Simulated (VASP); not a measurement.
Computed with PBEsol GGA, VASP's PBE PAW potentials (set 64) (plane waves; VASP).

A VASP calculation is set up with these files.

INCAR:
```
! general
SYSTEM  = HgSe
PREC    = Accurate
ENCUT   = 500   ! plane-wave cut-off (eV)
LREAL   = F   ! projection in real space or not
LASPH   = T   ! aspherical one-centre terms

! electronic loop
EDIFF   = 1E-6   ! SCF stop (eV)
NELM    = 100   ! most electronic steps
ALGO    = Normal
LMAXMIX = 6   ! l cut-off of mixed one-centre charges

! smearing
ISMEAR  = 1   ! Methfessel-Paxton
SIGMA   = 0.1   ! width (eV)

! functional
GGA     = PS

! ions
IBRION  = 2
NSW     = 40   ! most ionic steps
ISIF    = 3   ! ions, shape and volume
EDIFFG  = -0.02   ! ionic stop
PSTRESS = 100   ! kbar

! output
LWAVE   = F
LCHARG  = F
```

POSCAR:
```
HgSe
1
    0.0000000000     2.9925329584     2.9925329584
    2.9925329584     0.0000000000     2.9925329584
    2.9925329584     2.9925329584     0.0000000000
Hg Se
1 1
Direct
  0.0000000000   0.0000000000   0.0000000000
  0.2500000000   0.2500000000   0.2500000000
```

**KPOINTS**
```
Automatic mesh
0
Gamma
11 11 11
0 0 0
```

POTCAR, in this order: Hg Se (PBE.64 set). Program: vasp_std.

Output

**OSZICAR**
```
       N       E                     dE             d eps       ncg     rms          rms(c)
DAV:   1     0.113510007613E+03    0.11351E+03   -0.85206E+03  1456   0.121E+03
DAV:   2    -0.288626007592E+00   -0.11380E+03   -0.10800E+03  1621   0.281E+02
DAV:   3    -0.504198798402E+01   -0.47534E+01   -0.47320E+01  1766   0.590E+01
DAV:   4    -0.506711851895E+01   -0.25131E-01   -0.25127E-01  1576   0.442E+00
DAV:   5    -0.506725090843E+01   -0.13239E-03   -0.13239E-03  1746   0.304E-01    0.937E+00
DAV:   6    -0.476348640904E+01    0.30376E+00   -0.63512E-01  1836   0.129E+01    0.702E+00
DAV:   7    -0.474927574876E+01    0.14211E-01   -0.15818E-01  1566   0.341E+00    0.287E+00
DAV:   8    -0.474670639262E+01    0.25694E-02   -0.23105E-02  1506   0.228E+00    0.247E-01
DAV:   9    -0.474635943055E+01    0.34696E-03   -0.24094E-03  1676   0.822E-01    0.811E-02
DAV:  10    -0.474635194492E+01    0.74856E-05   -0.15599E-04  1561   0.151E-01    0.302E-02
DAV:  11    -0.474636060902E+01   -0.86641E-05   -0.67685E-05  1586   0.118E-01    0.271E-02
DAV:  12    -0.474635601233E+01    0.45967E-05   -0.19418E-05  1586   0.723E-02    0.575E-03
DAV:  13    -0.474635605582E+01   -0.43491E-07   -0.13791E-06  1081   0.881E-03
   1 F= -.14010470E+01 E0= -.14010984E+01  d E =-.140105E+01
       N       E                     dE             d eps       ncg     rms          rms(c)
DAV:   1    -0.698302540723E+01   -0.22367E+01   -0.49458E+01  1611   0.923E+01    0.104E+01
DAV:   2    -0.452965229649E+01    0.24534E+01   -0.67217E+00  1566   0.416E+01    0.305E+00
DAV:   3    -0.435295827728E+01    0.17669E+00   -0.61081E-01  1526   0.747E+00    0.280E+00
DAV:   4    -0.433584272273E+01    0.17116E-01   -0.36359E-02  1566   0.183E+00    0.114E+00
DAV:   5    -0.433379852497E+01    0.20442E-02   -0.36100E-03  1761   0.844E-01    0.590E-01
DAV:   6    -0.433389368931E+01   -0.95164E-04   -0.15630E-03  1616   0.413E-01    0.722E-02
DAV:   7    -0.433390847505E+01   -0.14786E-04   -0.14301E-04  1756   0.163E-01    0.350E-02
DAV:   8    -0.433391363026E+01   -0.51552E-05   -0.13573E-05  1631   0.256E-02    0.679E-03
DAV:   9    -0.433391362469E+01    0.55661E-08   -0.16101E-06  1076   0.186E-02
   2 F= -.13800143E+01 E0= -.13800718E+01  d E =0.210327E-01
       N       E                     dE             d eps       ncg     rms          rms(c)
DAV:   1    -0.529619804687E+01   -0.96228E+00   -0.14155E+01  1516   0.518E+01    0.730E+00
DAV:   2    -0.469324130729E+01    0.60296E+00   -0.13690E+00  1531   0.192E+01    0.315E+00
DAV:   3    -0.462272068708E+01    0.70521E-01   -0.16367E-01  1566   0.484E+00    0.294E+00
DAV:   4    -0.461065203525E+01    0.12069E-01   -0.19411E-02  1526   0.111E+00    0.521E-01
DAV:   5    -0.460958942990E+01    0.10626E-02   -0.25164E-03  1706   0.812E-01    0.138E-01
DAV:   6    -0.460960359197E+01   -0.14162E-04   -0.54139E-04  1551   0.225E-01    0.432E-02
DAV:   7    -0.460961874429E+01   -0.15152E-04   -0.53293E-05  1736   0.802E-02    0.341E-02
DAV:   8    -0.460962049786E+01   -0.17536E-05   -0.28701E-06  1510   0.193E-02    0.361E-03
DAV:   9    -0.460962064374E+01   -0.14588E-06   -0.70552E-07  1086   0.119E-02
   3 F= -.14513032E+01 E0= -.14513592E+01  d E =-.502561E-01
```

File OUTCAR:
```
------------------------ aborting loop because EDIFF is reached ----------------------------------------
  FORCE on cell =-STRESS in cart. coord.  units (eV):
  Direction    XX          YY          ZZ          XY          YZ          ZX
  --------------------------------------------------------------------------------------
  Total        3.1360683      3.1360683      3.1360683     -0.0000000      0.0000000      0.0000000
  in kB       99.2955391     99.2955391     99.2955391     -0.0000000      0.0000000      0.0000000
  external PRESSURE =      -0.7044609 kB  Pullay stress =     100.0000000 kB
  volume of cell :       50.60
      direct lattice vectors                 reciprocal lattice vectors
     0.000000000  2.935703037  2.935703037    -0.170316954  0.170316954  0.170316954
     2.935703037  0.000000000  2.935703037     0.170316954 -0.170316954  0.170316954
     2.935703037  2.935703037  0.000000000     0.170316954  0.170316954 -0.170316954
  FREE ENERGIE OF THE ION-ELECTRON SYSTEM (eV)
  ---------------------------------------------------
  free  energy   TOTEN  =        -4.6096206437 eV

  energy  without entropy=       -4.6097885864  energy(sigma->0) =       -4.60967662
  enthalpy is  TOTEN    =        -1.4513031953 eV   P V=        3.1583174484

 reached required accuracy - stopping structural energy minimisation
```
(Selected blocks of OUTCAR.)

CONTCAR:
```
HgSe
   1.00000000000000
     0.0000000000000000    2.9357030369982282    2.9357030369982282
     2.9357030369982282    0.0000000000000000    2.9357030369982282
     2.9357030369982282    2.9357030369982282    0.0000000000000000
  Hg              Se
     1     1
Direct
     0.0000000000000000    0.0000000000000000    0.0000000000000000
     0.2500000000000000    0.2500000000000000    0.2500000000000000
```

Energy and stress use the plane-wave basis of the starting cell.

The structure was generated: HgSe was put into the zinc blende type (F-43m), which need not be its known phase. This run relaxes it under an external pressure of 10 GPa. Symmetry was kept, so distortions that lower it aren't found.
